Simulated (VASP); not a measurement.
Method: PBE GGA, VASP's PBE PAW potentials (set 64) (plane waves; VASP).

The input files of a VASP run:

INCAR:
```
SYSTEM = Cu16S
PREC = Normal
ENCUT = 400
EDIFF = 1E-6
NELM = 100
ALGO = Normal
LREAL = .FALSE.
LASPH = .TRUE.
ISMEAR = 1
SIGMA = 0.1
GGA = PE
LMAXMIX = 4
LWAVE = .FALSE.
LCHARG = .FALSE.
NELMIN = 4
LDIPOL = .TRUE.
IDIPOL = 3
DIPOL = 0.5 0.5 0.5
LVHAR = .TRUE.
LORBIT = 11
```

**POSCAR**
```
Cu16S
5.1357210
  1.0000000920   0.0000000000   0.0000000000
  0.0000000000   1.0000000920   0.0000000000
  0.0000000000   0.0000000000   3.8029028565
Cu S
16 1
Cart
  0.2500000230   0.2484853847   1.3799772054
  0.7500000690   0.2479336647   1.3817845498
  0.2500000230   0.7515147073   1.3799772054
  0.7500000690   0.7520664273   1.3817845498
  0.0003194529   1.0000000920   1.7240583265
  0.4996805931   1.0000000920   1.7240583265
  0.9997173898   0.5000000460   1.7220447849
  0.5002827481   0.5000000460   1.7220447849
  0.2500000230   0.2507989317   2.0764458065
  0.7500000690   0.2507137740   2.0798858964
  0.2500000230   0.7492011603   2.0764458065
  0.7500000690   0.7492863180   2.0798858964
  0.9893575929   1.0000000920   2.4296202300
  0.5106425451   1.0000000920   2.4296202300
  0.9998410693   0.5000000460   2.4292888842
  0.5001590686   0.5000000460   2.4292888842
  0.2500000230   1.0000000920   2.7569600930
```

File KPOINTS:
```
Automatic mesh
0
Gamma
5 5 1
0 0 0
```

POTCAR, in this order: Cu S (PBE.64 set). Program: vasp_std. Read from the step before: WAVECAR.

Question: Predict the energy per atom (σ→0), band gap (on the k-mesh).

Answer: 
The energy per atom (σ→0) is -3.526 eV/atom and the band gap (on the k-mesh) is none (metal, semimetal or under 0.01 eV).

**OSZICAR**
```
       N       E                     dE             d eps       ncg     rms          rms(c)
DAV:   1    -0.599330721290E+02   -0.59933E+02   -0.19566E-03  2763   0.922E-01    0.891E-02
DAV:   2    -0.599367891629E+02   -0.37170E-02   -0.33481E-02  2517   0.408E+00    0.316E-01
DAV:   3    -0.599326456022E+02    0.41436E-02   -0.19521E-02  2468   0.324E+00    0.164E-02
DAV:   4    -0.599326663932E+02   -0.20791E-04   -0.64371E-05  2426   0.140E-01    0.604E-03
DAV:   5    -0.599326687795E+02   -0.23863E-05   -0.21975E-05  2541   0.632E-02    0.413E-03
DAV:   6    -0.599326692027E+02   -0.42319E-06   -0.35932E-06  1780   0.217E-02
   1 F= -.59932669E+02 E0= -.59934592E+02  d E =0.576866E-02
```

The cell is a thin slab with vacuum, built from Cu (fcc): (100) face, S adsorbed at the bridge site. Symmetry holds it there; the stable site for S on this face is the fourfold hollow.
